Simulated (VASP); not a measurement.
All values below come from PBE GGA with D3 dispersion (Becke-Johnson damping), VASP's PBE PAW potentials (set 64) (plane waves; VASP 6.6.1).

VASP input:

**INCAR**
```
SYSTEM  =  PbO2
PREC  =  Accurate; ENCUT  =  520; LREAL  =  F
LASPH  =  T
EDIFF  =  1E-6; NELM  =  100; ALGO  =  Normal
LMAXMIX  =  4
ISMEAR  =  0; SIGMA  =  0.05
GGA  =  PE; IVDW  =  12
IBRION  =  2; NSW  =  60; ISIF  =  3
EDIFFG  =  -0.02
LWAVE  =  F; LCHARG  =  F
```

KPOINTS:
```
Automatic mesh
0
Gamma
4 4 6
0 0 0
```

File POSCAR:
```
PbO2
1
    5.0266363926     0.0000000000     0.0000000000
   -0.0000000000     5.0266363926     0.0000000000
    0.0000000000     0.0000000000     3.4471726425
Pb O
2 4
Direct
  1.0000000000   0.0000000000   0.0000000000
  0.5000000000   0.5000000000   0.5000000000
  0.3072514564   0.3072514564   0.0000000000
  0.8072514564   0.1927485436   0.5000000000
  0.1927485436   0.8072514564   0.5000000000
  0.6927485436   0.6927485436   1.0000000000
```

POTCAR, in this order: Pb_d O (PBE.64 set). Program: vasp_std.

The resulting files:

### OUTCAR
```
 ion  position               nearest neighbor table
   1  0.000  0.000  0.000-   3 2.18   6 2.18   5 2.20   4 2.20   4 2.20   5 2.20   2 3.95   2 3.95
                             2 3.95   2 3.95   2 3.95   2 3.95   2 3.95   2 3.95
   2  0.500  0.500  0.500-   4 2.18   5 2.18   3 2.20   6 2.20   3 2.20   6 2.20   1 3.95   1 3.95
                             1 3.95   1 3.95   1 3.95   1 3.95   1 3.95   1 3.95
   3  0.307  0.307  0.000-   1 2.18   2 2.20   2 2.20
   4  0.807  0.193  0.500-   2 2.18   1 2.20   1 2.20
   5  0.193  0.807  0.500-   2 2.18   1 2.20   1 2.20
   6  0.693  0.693  0.000-   1 2.18   2 2.20   2 2.20
  LATTYP: Found a simple tetragonal cell.
 ALAT       =     5.0266363926
 C/A-ratio  =     0.6857811811
 Subroutine PRICEL returns:
 Original cell was already a primitive cell.
 Subroutine GETGRP returns: Found 16 space group operations
The static configuration has the point symmetry D_2h.
 The point group associated with its full space group is D_4h.
The dynamic configuration has the point symmetry D_2h.
 Subroutine INISYM returns: Found 16 space group operations
 Subroutine IBZKPT returns following result:
 Found     24 irreducible k-points:

 Following reciprocal coordinates:
            Coordinates               Weight
  0.000000  0.000000  0.000000      1.000000
  0.250000  0.000000  0.000000      4.000000
  0.500000  0.000000  0.000000      2.000000
  0.250000  0.250000  0.000000      4.000000
  0.500000  0.250000  0.000000      4.000000
  0.500000  0.500000  0.000000      1.000000
  0.000000  0.000000  0.166667      2.000000
  0.250000  0.000000  0.166667      8.000000
  0.500000  0.000000  0.166667      4.000000
  0.250000  0.250000  0.166667      8.000000
  0.500000  0.250000  0.166667      8.000000
  0.500000  0.500000  0.166667      2.000000
  0.000000  0.000000  0.333333      2.000000
  0.250000  0.000000  0.333333      8.000000
  0.500000  0.000000  0.333333      4.000000
  0.250000  0.250000  0.333333      8.000000
...
```

**OSZICAR**
```
       N       E                     dE             d eps       ncg     rms          rms(c)
DAV:   1     0.680692933227E+03    0.68069E+03   -0.26335E+04  1488   0.202E+03
DAV:   2     0.545259198767E+02   -0.62617E+03   -0.60457E+03  1663   0.545E+02
DAV:   3    -0.341334061125E+02   -0.88659E+02   -0.87264E+02  1950   0.227E+02
DAV:   4    -0.374079583589E+02   -0.32746E+01   -0.32642E+01  1805   0.485E+01
DAV:   5    -0.375435819074E+02   -0.13562E+00   -0.13561E+00  2045   0.901E+00    0.140E+01
DAV:   6    -0.318819976901E+02    0.56616E+01   -0.26342E+01  2286   0.565E+01    0.465E+00
DAV:   7    -0.318900402677E+02   -0.80426E-02   -0.17543E+00  1819   0.108E+01    0.277E+00
DAV:   8    -0.318862258682E+02    0.38144E-02   -0.48861E-01  2286   0.667E+00    0.121E+00
DAV:   9    -0.318560903822E+02    0.30135E-01   -0.12582E-01  2447   0.432E+00    0.136E-01
DAV:  10    -0.318578633660E+02   -0.17730E-02   -0.11037E-02  1628   0.607E-01    0.108E-01
DAV:  11    -0.318578306885E+02    0.32678E-04   -0.30064E-04  2310   0.191E-01    0.455E-02
DAV:  12    -0.318578112901E+02    0.19398E-04   -0.85454E-05  2138   0.625E-02    0.107E-02
DAV:  13    -0.318578105720E+02    0.71817E-06   -0.64718E-06  1958   0.227E-02
   1 F= -.33099214E+02 E0= -.33099187E+02  d E =-.330992E+02
       N       E                     dE             d eps       ncg     rms          rms(c)
DAV:   1    -0.318571288792E+02    0.68241E-03   -0.47606E-02  1589   0.207E+00    0.103E-01
DAV:   2    -0.318570316152E+02    0.97264E-04   -0.18971E-03  1977   0.429E-01    0.472E-02
DAV:   3    -0.318569634009E+02    0.68214E-04   -0.18828E-04  1984   0.217E-01    0.121E-02
DAV:   4    -0.318569631288E+02    0.27217E-06   -0.28476E-05  2348   0.536E-02    0.480E-03
DAV:   5    -0.318569637362E+02   -0.60743E-06   -0.10851E-06  1144   0.122E-02
   2 F= -.33099308E+02 E0= -.33099282E+02  d E =-.947748E-04
```

File OUTCAR:
```
------------------------ aborting loop because EDIFF is reached ----------------------------------------
 Edisp (eV)   -1.24234
  FORCE on cell =-STRESS in cart. coord.  units (eV):
  Direction    XX          YY          ZZ          XY          YZ          ZX
  --------------------------------------------------------------------------------------
  Total       0.05139     0.05139     0.01734     0.00000     0.00000     0.00000
  in kB       0.94598     0.94598     0.31923     0.00000     0.00000     0.00000
  external pressure =        0.74 kB  Pullay stress =        0.00 kB
  volume of cell :       87.03
      direct lattice vectors                 reciprocal lattice vectors
     5.026500877 -0.000000000  0.000000000     0.198945554 -0.000000000  0.000000000
     0.000000000  5.026500877  0.000000000     0.000000000  0.198945554  0.000000000
     0.000000000  0.000000000  3.444740076     0.000000000  0.000000000  0.290297665
 POSITION                                       TOTAL-FORCE (eV/Angst)
 -----------------------------------------------------------------------------------
      0.00000     -0.00000      0.00000        -0.000000      0.000000      0.000000
      2.51325      2.51325      1.72237        -0.000000      0.000000      0.000000
      1.54525      1.54525      3.44474         0.003779      0.003779      0.000000
      4.05850      0.96800      1.72237         0.003779     -0.003779     -0.000000
      0.96800      4.05850      1.72237        -0.003779      0.003779      0.000000
      3.48125      3.48125      0.00000        -0.003779     -0.003779     -0.000000
 -----------------------------------------------------------------------------------
    total drift:                               -0.000000     -0.000000     -0.000000
  FREE ENERGIE OF THE ION-ELECTRON SYSTEM (eV)
  ---------------------------------------------------
  free  energy   TOTEN  =       -33.0993083408 eV

  energy  without entropy=      -33.0992560453  energy(sigma->0) =      -33.09928219

 reached required accuracy - stopping structural energy minimisation
```
(Selected blocks of OUTCAR.)

File CONTCAR:
```
PbO2
   1.00000000000000
     5.0265008773873792   -0.0000000000000000    0.0000000000000000
     0.0000000000000000    5.0265008773873792    0.0000000000000000
     0.0000000000000000    0.0000000000000000    3.4447400762439568
  Pb              O
     2     4
Direct
     0.0000000000000000    0.0000000000000000    0.0000000000000000
     0.5000000000000000    0.5000000000000000    0.5000000000000000
     0.3074212255830887    0.3074212255830887    1.0000000000000000
     0.8074212255830886    0.1925787744169114    0.5000000000000000
     0.1925787744169114    0.8074212255830886    0.5000000000000000
     0.6925787744169114    0.6925787744169114    0.0000000000000000
```

### OUTCAR
```
 val. band max:        3.8755427581   @ k =   0.0000   0.0000   0.1667

 cond. band min:       4.0421671138   @ k =   0.0000   0.0000   0.0000


 Fermi energy:         3.9635739812

 k-point     1 :       0.0000    0.0000    0.0000
  band No.  band energies     occupation
      1     -14.1376      2.00000
      2     -14.0763      2.00000
      3     -12.4768      2.00000
      4     -12.4768      2.00000
      5     -11.5711      2.00000
      6     -11.3971      2.00000
      7     -11.3616      2.00000
      8     -11.3616      2.00000
      9     -11.2092      2.00000
     10     -11.1090      2.00000
     11     -11.0784      2.00000
     12     -11.0431      2.00000
     13     -11.0431      2.00000
     14      -9.0379      2.00000
     15      -4.0325      2.00000
     16       0.6910      2.00000
     17       0.7754      2.00000
     18       0.7754      2.00000
     19       1.8344      2.00000
     20       1.9787      2.00000
     21       2.2370      2.00000
     22       3.2212      2.00000
     23       3.3187      2.00000
     24       3.3187      2.00000
     25       3.3928      2.00000
     26       3.3928      2.00000
     27       4.0422      0.02622
     28       7.9655      0.00000
     29       9.7268      0.00000
     30       9.7268      0.00000
     31      13.5657      0.00000

 k-point     2 :       0.2500    0.0000    0.0000
  band No.  band energies     occupation
      1     -13.9893      2.00000
      2     -13.9755      2.00000
      3     -12.9107      2.00000
      4     -12.7711      2.00000
      5     -11.3547      2.00000
      6     -11.3544      2.00000
      7     -11.3212      2.00000
      8     -11.2356      2.00000
      9     -11.1857      2.00000
     10     -11.0944      2.00000
     11     -11.0518      2.00000
     12     -11.0514      2.00000
     13     -10.8472      2.00000
     14      -9.2774      2.00000
     15      -3.6391      2.00000
     16      -0.7280      2.00000
     17       0.9003      2.00000
...
```

Unless said otherwise, spin-orbit coupling is left out, though it shifts the bands of the heavy elements here.

The compound is PbO2 in the rutile structure. This run relaxes it. Symmetry was kept, so distortions that lower it aren't found. The start is the result of an earlier pass. The band edges printed are those on the 4×4×6 mesh alone, which misses the true extrema, so the gap between them is too wide and is no evidence that PBE makes PbO2 a semiconductor.
